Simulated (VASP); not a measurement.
Input of a VASP 6.6.1 run:

INCAR

```
  ALGO = Normal
  EDIFF = 1E-6
  EDIFFG = -0.03
  ENCUT = 400
  GGA = PE
  IBRION = 2
  ISIF = 2
  ISMEAR = 0
  ISYM = 0
  IVDW = 12
  LASPH = T
  LCHARG = F
  LREAL = F
  LWAVE = F
  NELM = 60
  NSW = 120
  PREC = Accurate
  SIGMA = 0.01
```

KPOINTS

```
k-points
0
Gamma
  1 1 1
```

POSCAR

```
ZrCl4
1.0
   13.7674073818      0.0000000000      0.0000000000
    0.0000000000     14.2674073818      0.0000000000
    0.0000000000      0.0000000000     14.7674073818
Zr Cl
1 4
Selective dynamics
Direct
    0.5000023445      0.5035077608      0.5000043042  F F F
    0.3941447771      0.3983411371      0.4435971268  T T T
    0.5889777139      0.4358549913      0.6099649717  T T T
    0.5989718488      0.5536061863      0.3887069474  T T T
    0.4179033157      0.6262123792      0.5577266500  T T T
```

Potentials or basis: VASP PAW PBE potentials, release 64 (Zr_sv, Cl).

Run with:

```console
$ cat potpaw_PBE.64/Zr_sv/POTCAR potpaw_PBE.64/Cl/POTCAR > POTCAR
$ mpirun -np 1 vasp_gam > vasp.out
```

Task: Estimate the dispersion energy per atom.

Result: -0.042 eV.

Task: What does it give for the gap between the frontier levels?

Result: 4.79 eV.

Task: What does it give for the energy gained by relaxing?

Result: 45.0 meV/atom.

Final structure:
```
CELL_PARAMETERS angstrom
13.76741 0.00000 0.00000
0.00000 14.26741 0.00000
0.00000 0.00000 14.76741
ATOMIC_POSITIONS crystal
Zr 0.50000 0.50351 0.50000
Cl 0.39053 0.39475 0.44167
Cl 0.59202 0.43355 0.61372
Cl 0.60235 0.55532 0.38490
Cl 0.41510 0.63040 0.55970
```

The PBE+D3(BJ) relaxation behind this (5 atoms in its input) needed 7.1 min of wall time on one MPI rank of Intel Xeon Platinum 8259CL (Skylake/Cascade Lake). The host was shared, so the time is rough.
